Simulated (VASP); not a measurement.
Here is the system:

```
TiSe2
1.0
    1.77000    -3.06573     0.00000
    1.77000     3.06573     0.00000
    0.00000     0.00000     6.01000
Ti Se
1 2
Direct
  0.00000   0.00000   0.00000
  0.33333   0.66667   0.25500
  0.66667   0.33333   0.74500
```

Calculation: PBE GGA, VASP's PBE PAW potentials (set 64) (plane waves; VASP). Numerical set-up: 400 eV cut-off, 1×1×1 Γ-centred mesh, first-order Methfessel-Paxton smearing of 0.10 eV, potentials Ti_sv Se.

Q: Give the stress tensor in GPa (positive for a compressed cell).

A: 
```
49.54   0.00   0.00
 0.00  49.54   0.00
 0.00   0.00  22.60
```
The pressure is its mean diagonal, 40.56 GPa.

The compound is TiSe2 in the 1T layered structure. The cell was not relaxed at this level. The k-mesh is coarse (spacing up to 2.05 per Å, 2π included), so the numbers may not be converged in it. The run is one of a series of settings (KPOINTS 1×1×1 Γ-centred mesh against the base run), some of them coarse on purpose.
